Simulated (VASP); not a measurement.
A convergence study with VASP on TiO₂ (rutile): a few settings are varied, all else stays as given below, so the limit is that of these other settings. The cell's lengths are 1 % over those of the tabulated start and one atom is moved, so it is off equilibrium.

```yaml
crystal:
  lattice:
    - [4.63590, 0.00000, 0.00000]
    - [0.00000, 4.63590, 0.00000]
    - [0.00000, 0.00000, 2.98960]
  atoms:
    - { symbol: Ti, position: [0.00000, 0.00000, 0.00000] }
    - { symbol: Ti, position: [0.50000, 0.50000, 0.50000] }
    - { symbol: O, position: [0.30500, 0.30500, 0.00000] }
    - { symbol: O, position: [0.80500, 0.19500, 0.50000] }
    - { symbol: O, position: [0.19500, 0.80500, 0.50000] }
    - { symbol: O, position: [0.70807, 0.69500, 0.00000] }
```

Level of theory: LDA (Ceperley-Alder, Perdew-Zunger), VASP's LDA PAW potentials (set 64) (plane waves; VASP). The last row used: LREAL = Auto, 700 eV cut-off, 4×4×6 Γ-centred mesh, Gaussian smearing of 0.050 eV, potentials Ti_sv O.

Gaps are read on the run's mesh, which can miss a band edge.

```
setting                                        E (eV/atom)  pressure (GPa)  largest force (eV/Å)  gap on the mesh (eV)  plane waves
---------------------------------------------  -----------  --------------  --------------------  --------------------  -----------
ENCUT = 400, LREAL = .FALSE., PREC = Normal        -9.7774          -19.99                 0.802                 1.629         1181
ENCUT = 500, LREAL = .FALSE., PREC = Normal        -9.7668          -13.74                 0.803                 1.623         1648
ENCUT = 600, LREAL = .FALSE., PREC = Normal        -9.7681          -13.90                 0.803                 1.624         2168
ENCUT = 700, LREAL = .FALSE., PREC = Normal        -9.7703          -13.95                 0.803                 1.624         2724
ENCUT = 500, LREAL = .FALSE., PREC = Accurate      -9.7667          -13.76                 0.803                 1.623         1648
ENCUT = 600, LREAL = .FALSE., PREC = Accurate      -9.7680          -13.91                 0.803                 1.624         2168
ENCUT = 400, LREAL = Auto, PREC = Normal           -9.7759          -19.98                 0.801                 1.629         1181
ENCUT = 500, LREAL = Auto, PREC = Normal           -9.7666          -13.58                 0.792                 1.623         1648
ENCUT = 600, LREAL = Auto, PREC = Normal                 …               …                 0.801                 1.624         2168
ENCUT = 700, LREAL = Auto, PREC = Normal           -9.7701          -13.82                 0.797                 1.624         2724
ENCUT = 400, LREAL = Auto, PREC = Accurate         -9.7770          -20.04                 0.801                 1.629         1181
ENCUT = 500, LREAL = Auto, PREC = Accurate         -9.7679          -13.62                 0.802                 1.623         1648
ENCUT = 600, LREAL = Auto, PREC = Accurate         -9.7682          -13.94                 0.803                 1.624         2168
ENCUT = 700, LREAL = Auto, PREC = Accurate               …               …                 0.802                 1.624         2724
```

Task: Fill in the missing entries.

Result: 
- ENCUT = 600, LREAL = Auto, PREC = Normal, E (eV/atom): -9.7683
- ENCUT = 600, LREAL = Auto, PREC = Normal, pressure (GPa): -13.97
- ENCUT = 700, LREAL = Auto, PREC = Accurate, E (eV/atom): -9.7704
- ENCUT = 700, LREAL = Auto, PREC = Accurate, pressure (GPa): -13.93

Left out are rungs that failed or repeat a setting and relaxations that didn't move; long series are thinned to 24 rows.

The compound is TiO2 in the rutile structure. The cell was not relaxed at this level, it is distorted from the ideal structure.
